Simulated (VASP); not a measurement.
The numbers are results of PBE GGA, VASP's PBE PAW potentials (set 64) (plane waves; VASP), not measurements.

Input for VASP

File POSCAR:
```
Mn3Pt
1
    3.8330000000     0.0000000000     0.0000000000
    0.0000000000     3.8330000000     0.0000000000
    0.0000000000     0.0000000000     3.8330000000
Pt Mn
1 3
Direct
  0.0000000000   0.0000000000   0.0000000000
  0.0000000000   0.5000000000   0.5000000000
  0.5000000000   0.0000000000   0.5000000000
  0.5000000000   0.5000000000   0.0000000000
```

### INCAR
```
EDIFF=1E-6
LORBIT=11   # lm-projected
NELM=100
LCHARG=F
LREAL=F   # projection in real space or not
SYSTEM=Mn3Pt
ISIF=3
MAGMOM=0.0 3*4.0
PREC=Accurate
NSW=50   # most ionic steps
EDIFFG=-0.01   # ionic stop
ENCUT=300
LMAXMIX=6
ISPIN=2   # spin-polarised
IBRION=2   # conjugate gradients
SIGMA=0.1
GGA=PE
LWAVE=F
ISMEAR=-1
ALGO=Normal   # blocked Davidson
LASPH=T   # aspherical one-centre terms
```

**KPOINTS**
```
Automatic mesh
0
Gamma
7 7 7
0 0 0
```

POTCAR, in this order: Pt Mn_pv (PBE.64 set). Program: vasp_std.

What VASP printed:

OSZICAR:
```
...
DAV:  70    -0.329605809387E+02    0.30873E-03   -0.24631E-05  2688   0.357E-02    0.366E-01
DAV:  71    -0.329602508918E+02    0.33005E-03   -0.30733E-05  2743   0.367E-02    0.360E-01
DAV:  72    -0.329558817247E+02    0.43692E-02   -0.46302E-03  2912   0.488E-01    0.330E-01
DAV:  73    -0.329556640989E+02    0.21763E-03   -0.40169E-04  3098   0.123E-01    0.315E-01
DAV:  74    -0.329533801788E+02    0.22839E-02   -0.16219E-03  2919   0.282E-01    0.318E-01
DAV:  75    -0.329485433502E+02    0.48368E-02   -0.62761E-03  2903   0.546E-01    0.374E-01
DAV:  76    -0.329482912589E+02    0.25209E-03   -0.57791E-04  3157   0.150E-01    0.379E-01
DAV:  77    -0.329487240319E+02   -0.43277E-03   -0.65154E-05  2798   0.652E-02    0.368E-01
DAV:  78    -0.329503580821E+02   -0.16341E-02   -0.84859E-04  2887   0.208E-01    0.339E-01
DAV:  79    -0.329519797171E+02   -0.16216E-02   -0.97070E-04  2931   0.205E-01    0.323E-01
DAV:  80    -0.329527228881E+02   -0.74317E-03   -0.19548E-04  2863   0.859E-02    0.319E-01
DAV:  81    -0.329527617710E+02   -0.38883E-04   -0.91839E-06  2627   0.227E-02    0.320E-01
DAV:  82    -0.329465430900E+02    0.62187E-02   -0.86708E-03  2898   0.671E-01    0.419E-01
DAV:  83    -0.329458233132E+02    0.71978E-03   -0.89403E-04  3044   0.180E-01    0.437E-01
DAV:  84    -0.329457969484E+02    0.26365E-04   -0.36938E-05  2701   0.406E-02    0.438E-01
DAV:  85    -0.329468013256E+02   -0.10044E-02   -0.21197E-04  2872   0.106E-01    0.417E-01
DAV:  86    -0.329513145970E+02   -0.45133E-02   -0.75892E-03  2909   0.610E-01    0.342E-01
DAV:  87    -0.329525522314E+02   -0.12376E-02   -0.55531E-04  3071   0.147E-01    0.346E-01
DAV:  88    -0.329522802729E+02    0.27196E-03   -0.61573E-05  2789   0.639E-02    0.353E-01
DAV:  89    -0.329519653491E+02    0.31492E-03   -0.33882E-05  2725   0.403E-02    0.357E-01
DAV:  90    -0.329494915063E+02    0.24738E-02   -0.16131E-03  2907   0.284E-01    0.389E-01
DAV:  91    -0.329497012978E+02   -0.20979E-03   -0.75617E-05  2718   0.644E-02    0.385E-01
DAV:  92    -0.329482442807E+02    0.14570E-02   -0.52332E-04  2937   0.160E-01    0.402E-01
DAV:  93    -0.329472742444E+02    0.97004E-03   -0.28002E-04  2918   0.108E-01    0.421E-01
DAV:  94    -0.329489610115E+02   -0.16868E-02   -0.68774E-04  2872   0.199E-01    0.387E-01
DAV:  95    -0.329504927996E+02   -0.15318E-02   -0.77765E-04  2929   0.189E-01    0.360E-01
DAV:  96    -0.329509544026E+02   -0.46160E-03   -0.90127E-05  2700   0.609E-02    0.348E-01
DAV:  97    -0.329517183695E+02   -0.76397E-03   -0.18002E-04  2928   0.948E-02    0.337E-01
DAV:  98    -0.329512982032E+02    0.42017E-03   -0.66612E-05  2833   0.667E-02    0.341E-01
DAV:  99    -0.329543417006E+02   -0.30435E-02   -0.38933E-03  2892   0.446E-01    0.331E-01
DAV: 100    -0.329562043987E+02   -0.18627E-02   -0.13015E-03  2933   0.226E-01
   3 F= -.32956204E+02 E0= -.32825470E+02  d E =-.428701E-01  mag=     6.9952
       N       E                     dE             d eps       ncg     rms          rms(c)
DAV:   1    -0.391536654502E+02   -0.61993E+01   -0.80949E+01  2881   0.881E+01    0.259E+01
DAV:   2    -0.359867783394E+02    0.31669E+01   -0.38190E+01  2893   0.626E+01    0.187E+01
DAV:   3    -0.341200869860E+02    0.18667E+01   -0.21181E+01  3239   0.401E+01    0.913E+00
DAV:   4    -0.333840571303E+02    0.73603E+00   -0.11952E+00  3027   0.114E+01    0.455E+00
DAV:   5    -0.333175213619E+02    0.66536E-01   -0.13954E-01  2904   0.245E+00    0.252E+00
DAV:   6    -0.333139914674E+02    0.35299E-02   -0.46302E-02  3026   0.156E+00    0.104E+00
DAV:   7    -0.333103986882E+02    0.35928E-02   -0.15247E-02  2877   0.122E+00    0.137E-01
DAV:   8    -0.333104799098E+02   -0.81222E-04   -0.88110E-04  2866   0.185E-01    0.656E-02
DAV:   9    -0.333104804461E+02   -0.53628E-06   -0.80864E-05  2883   0.631E-02    0.457E-02
DAV:  10    -0.333104691891E+02    0.11257E-04   -0.10242E-05  2751   0.299E-02    0.255E-02
DAV:  11    -0.333104635317E+02    0.56574E-05   -0.78765E-06  2557   0.225E-02    0.814E-03
DAV:  12    -0.333104631645E+02    0.36716E-06   -0.13656E-06  1662   0.739E-03
   4 F= -.33310463E+02 E0= -.33223149E+02  d E =-.397129E+00  mag=     2.6453
       N       E                     dE             d eps       ncg     rms          rms(c)
DAV:   1    -0.551333473200E+02   -0.21823E+02   -0.32736E+02  2896   0.176E+02    0.515E+01
DAV:   2    -0.401120504019E+02    0.15021E+02   -0.10769E+02  2887   0.114E+02    0.277E+01
DAV:   3    -0.358699546500E+02    0.42421E+01   -0.70408E+01  3048   0.682E+01    0.170E+01
DAV:   4    -0.329746302273E+02    0.28953E+01   -0.37908E+00  3004   0.219E+01    0.849E+00
DAV:   5    -0.325885655198E+02    0.38606E+00   -0.60244E-01  2975   0.622E+00    0.574E+00
DAV:   6    -0.325436779826E+02    0.44888E-01   -0.11129E-01  2901   0.230E+00    0.252E+00
DAV:   7    -0.325477599718E+02   -0.40820E-02   -0.15348E-02  2872   0.852E-01    0.670E-01
DAV:   8    -0.325474656904E+02    0.29428E-03   -0.12445E-03  2871   0.291E-01    0.336E-01
DAV:   9    -0.325476093979E+02   -0.14371E-03   -0.14478E-03  2945   0.358E-01    0.176E-01
DAV:  10    -0.325479104321E+02   -0.30103E-03   -0.36958E-04  2929   0.128E-01    0.125E-01
DAV:  11    -0.325480275412E+02   -0.11711E-03   -0.15888E-04  3111   0.107E-01    0.660E-02
DAV:  12    -0.325481162662E+02   -0.88725E-04   -0.21913E-04  3115   0.123E-01    0.412E-02
DAV:  13    -0.325481545856E+02   -0.38319E-04   -0.98622E-05  3090   0.766E-02    0.189E-02
DAV:  14    -0.325481755423E+02   -0.20957E-04   -0.12106E-05  2523   0.271E-02    0.809E-03
DAV:  15    -0.325481789381E+02   -0.33958E-05   -0.10075E-06  1658   0.944E-03    0.335E-03
DAV:  16    -0.325481793363E+02   -0.39818E-06   -0.24712E-07  1409   0.476E-03
   5 F= -.32548179E+02 E0= -.32463580E+02  d E =0.365155E+00  mag=     1.1506
       N       E                     dE             d eps       ncg     rms          rms(c)
DAV:   1    -0.535206415342E+02   -0.20972E+02   -0.28561E+02  2869   0.189E+02    0.423E+01
DAV:   2    -0.509996330749E+02    0.25210E+01   -0.19623E+02  3004   0.151E+02    0.419E+01
DAV:   3    -0.338155284492E+02    0.17184E+02   -0.27699E+01  2905   0.513E+01    0.117E+01
DAV:   4    -0.334808579507E+02    0.33467E+00   -0.48863E+00  2901   0.147E+01    0.899E+00
DAV:   5    -0.335077062636E+02   -0.26848E-01   -0.10746E+00  3021   0.111E+01    0.530E+00
DAV:   6    -0.333689896332E+02    0.13872E+00   -0.15820E-01  2885   0.433E+00    0.257E+00
DAV:   7    -0.333275667278E+02    0.41423E-01   -0.86192E-02  2980   0.247E+00    0.768E-01
DAV:   8    -0.333305888139E+02   -0.30221E-02   -0.12158E-02  2863   0.764E-01    0.315E-01
DAV:   9    -0.333315076923E+02   -0.91888E-03   -0.25702E-03  3275   0.410E-01    0.174E-01
DAV:  10    -0.333316667034E+02   -0.15901E-03   -0.35931E-04  3107   0.148E-01    0.992E-02
DAV:  11    -0.333316731136E+02   -0.64102E-05   -0.89119E-05  2693   0.700E-02    0.488E-02
DAV:  12    -0.333316678927E+02    0.52209E-05   -0.16660E-05  2625   0.277E-02    0.110E-02
DAV:  13    -0.333316683177E+02   -0.42501E-06   -0.17818E-06  1987   0.110E-02
   6 F= -.33331668E+02 E0= -.33246622E+02  d E =-.418334E+00  mag=     2.4001
       N       E                     dE             d eps       ncg     rms          rms(c)
DAV:   1    -0.333764627168E+02   -0.44795E-01   -0.59880E-01  2875   0.796E+00    0.187E+00
DAV:   2    -0.333577103188E+02    0.18752E-01   -0.27469E-01  2940   0.570E+00    0.142E+00
DAV:   3    -0.333349710168E+02    0.22739E-01   -0.71567E-02  3233   0.315E+00    0.486E-01
DAV:   4    -0.333331871722E+02    0.17838E-02   -0.46917E-03  2949   0.700E-01    0.160E-01
DAV:   5    -0.333330388963E+02    0.14828E-03   -0.45829E-04  2854   0.146E-01    0.789E-02
DAV:   6    -0.333330304705E+02    0.84258E-05   -0.44199E-05  2878   0.447E-02    0.259E-02
DAV:   7    -0.333330223338E+02    0.81367E-05   -0.16906E-05  2572   0.310E-02    0.779E-03
DAV:   8    -0.333330205935E+02    0.17403E-05   -0.17211E-06  1864   0.100E-02    0.376E-03
DAV:   9    -0.333330198465E+02    0.74699E-06   -0.12513E-07  1406   0.351E-03
   7 F= -.33333020E+02 E0= -.33248712E+02  d E =-.419686E+00  mag=     2.3268
```

### OUTCAR
```
------------------------ aborting loop because EDIFF is reached ----------------------------------------
  FORCE on cell =-STRESS in cart. coord.  units (eV):
  Direction    XX          YY          ZZ          XY          YZ          ZX
  --------------------------------------------------------------------------------------
  Total        0.0332409      0.0332409      0.0332409     -0.0000000      0.0000000     -0.0000000
  in kB        1.1032944      1.1032944      1.1032944     -0.0000000      0.0000000     -0.0000000
  external PRESSURE =       1.1032944 kB  Pullay stress =       0.0000000 kB
  volume of cell :       48.27
      direct lattice vectors                 reciprocal lattice vectors
     3.641083914  0.000000000 -0.000000000     0.274643492 -0.000000000 -0.000000000
     0.000000000  3.641083914 -0.000000000    -0.000000000  0.274643492 -0.000000000
     0.000000000  0.000000000  3.641083914     0.000000000  0.000000000  0.274643492
 POSITION                                       TOTAL-FORCE (eV/Angst)
 -----------------------------------------------------------------------------------
      0.00000      0.00000      0.00000        -0.000000      0.000000      0.000000
      0.00000      1.82054      1.82054        -0.000000      0.000000     -0.000000
      1.82054      0.00000      1.82054        -0.000000     -0.000000      0.000000
      1.82054      1.82054     -0.00000         0.000000      0.000000      0.000000
 -----------------------------------------------------------------------------------
    total drift:                                0.000000     -0.000000     -0.000000
  FREE ENERGIE OF THE ION-ELECTRON SYSTEM (eV)
  ---------------------------------------------------
  free  energy   TOTEN  =       -33.3330198465 eV

  energy  without entropy=      -33.1644049207  energy(sigma->0) =      -33.24871238

 total charge

# of ion       s       p       d       tot
------------------------------------------
    1        0.831   0.878   7.972   9.681
    2        0.373   6.350   5.101  11.824
    3        0.373   6.350   5.101  11.824
    4        0.373   6.350   5.101  11.824
--------------------------------------------------
tot          1.951  19.926  23.274  45.151

 magnetization (x)

# of ion       s       p       d       tot
------------------------------------------
    1       -0.013  -0.024   0.004  -0.033
    2        0.002   0.001   0.767   0.770
    3        0.002   0.001   0.767   0.770
    4        0.002   0.001   0.767   0.770
--------------------------------------------------
tot         -0.008  -0.020   2.307   2.279

 reached required accuracy - stopping structural energy minimisation
```
(Selected blocks of OUTCAR.)

**CONTCAR**
```
Mn3Pt
   1.00000000000000
     3.6410839144871230    0.0000000000000000   -0.0000000000000003
     0.0000000000000000    3.6410839144871230   -0.0000000000000003
     0.0000000000000002    0.0000000000000003    3.6410839144871230
  Pt              Mn
     1     3
Direct
     0.0000000000000000    0.0000000000000000    0.0000000000000000
     0.0000000000000000    0.5000000000000000    0.5000000000000000
     0.5000000000000000    0.0000000000000000    0.5000000000000000
     0.5000000000000000    0.5000000000000000    0.0000000000000000
```

At this cut-off the stress carries a Pulay error, which pulls relaxed volumes low. Energy and stress use the plane-wave basis of the starting cell. The moments were started parallel, and other spin orders were not tried in this run.

The structure comes from a measured Mn3Pt entry of the Crystallography Open Database, whose conditions weren't checked. This run relaxes it. Symmetry was kept, so distortions that lower it aren't found. The run is one of a series of settings (EDIFFG = -0.01, IBRION = 2, ISIF = 3, NSW = 50 against the base run), some of them coarse on purpose.
